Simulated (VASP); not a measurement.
# InF₃: screened Coulomb integrals of an active space by constrained RPA

InF₃, molecule in box, 4 atoms in the cell. PBE, constrained RPA for the effective Coulomb interaction; PAW potentials F_GW, In_d_GW (PBE set).

Room added around the molecule (Å): 8; Target states: HOMO-1 to LUMO+1; Empty bands asked for: 356; Cutoff of the response function (eV): 80.

## Input

INCAR.step1:
```
SYSTEM = InF3
  ENCUT = 490
  PREC = Accurate
  ISMEAR = -1
  SIGMA = 0.02
  LASPH = .True.
  EDIFF = 1E-7
  GGA = PE
  ALGO = Normal
  NELM = 150
  LWAVE = .True.
  LCHARG = .False.
```

INCAR.step2, as INCAR.step1 but for:
```
- NELM = 150
+ NELM = 40
+ NELMIN = 12
+ NBANDS = 373
+ LOPTICS = .True.
```

INCAR.step3:
```
SYSTEM = InF3
ENCUT = 490
PREC = Accurate
ISMEAR = -1
SIGMA = 0.02
LASPH = .True.
GGA = PE
ALGO = CRPA
NBANDS = 376
ENCUTGW = 80
PRECFOCK = Fast
LOCALIZED_BASIS = BLOCH
LWAVE = .False.
LCHARG = .False.
NCRPA_BANDS = 16 17 18 19
NTARGET_STATES = 16 17 18 19
```

KPOINTS:
```
k-points
0
Gamma
  1 1 1
```

POSCAR:
```
InF3
1.0
   11.0700000000      0.0000000000      0.0000000000
    0.0000000000      9.8800000000      0.0000000000
    0.0000000000      0.0000000000     10.8400000000
F In
3 1
Direct
    0.3611653100      0.4452783400      0.6309271200
    0.6388346900      0.4046305700      0.5205858000
    0.4410840100      0.5953694300      0.3690728800
    0.4803703800      0.4817560800      0.5068588600
```

Commands (each step's output is kept before the next begins):
```
cat potpaw_PBE.64/F_GW/POTCAR potpaw_PBE.64/In_d_GW/POTCAR > POTCAR
cp INCAR.step1 INCAR
mpirun -np 4 vasp_std > vasp.out
cp INCAR.step2 INCAR
mpirun -np 4 vasp_std > vasp.out
cp INCAR.step3 INCAR
mpirun -np 4 vasp_std > vasp.out
```

## Result

- Screened Coulomb integral, mean over all pairs of target states (eV): 7.10
- Bare Coulomb integral, mean over all pairs (eV): 8.30

Target levels:

| Band | Energy (eV) | Occupation |
|---|---|---|
| 16 | -8.84 | 1.00 |
| 17 | -8.84 | 1.00 |
| 18 | -4.00 | 0.00 |
| 19 | -1.87 | 0.00 |

Screened density-density integrals (eV):

| Band | 16 | 17 | 18 | 19 |
|---|---|---|---|---|
| 16 | 8.82 | 7.40 | 7.03 | 6.28 |
| 17 | 7.40 | 8.94 | 7.04 | 6.28 |
| 18 | 7.03 | 7.04 | 7.19 | 6.76 |
| 19 | 6.28 | 6.28 | 6.76 | 7.07 |

Screened exchange integrals (eV):

| Band | 16 | 17 | 18 | 19 |
|---|---|---|---|---|
| 16 | 8.82 | 0.63 | 0.31 | 0.05 |
| 17 | 0.63 | 8.94 | 0.31 | 0.05 |
| 18 | 0.31 | 0.31 | 7.19 | 0.79 |
| 19 | 0.05 | 0.05 | 0.79 | 7.07 |

Bare density-density integrals (eV):

| Band | 16 | 17 | 18 | 19 |
|---|---|---|---|---|
| 16 | 11.80 | 9.26 | 8.10 | 6.68 |
| 17 | 9.26 | 12.05 | 8.11 | 6.68 |
| 18 | 8.10 | 8.11 | 8.20 | 7.55 |
| 19 | 6.68 | 6.68 | 7.55 | 7.92 |

Limits: bands 16 and 17 have equal energies, and equal levels are mixed arbitrarily, so single integrals with them aren't fixed; another level lies only 0.15 eV from the targets, so small changes of the settings can swap it in.

VASP 6.6.1 took 193 s on 4 cores (Intel Xeon Platinum 8259CL @ 2.50GHz (Skylake/Cascade Lake)), a shared host.
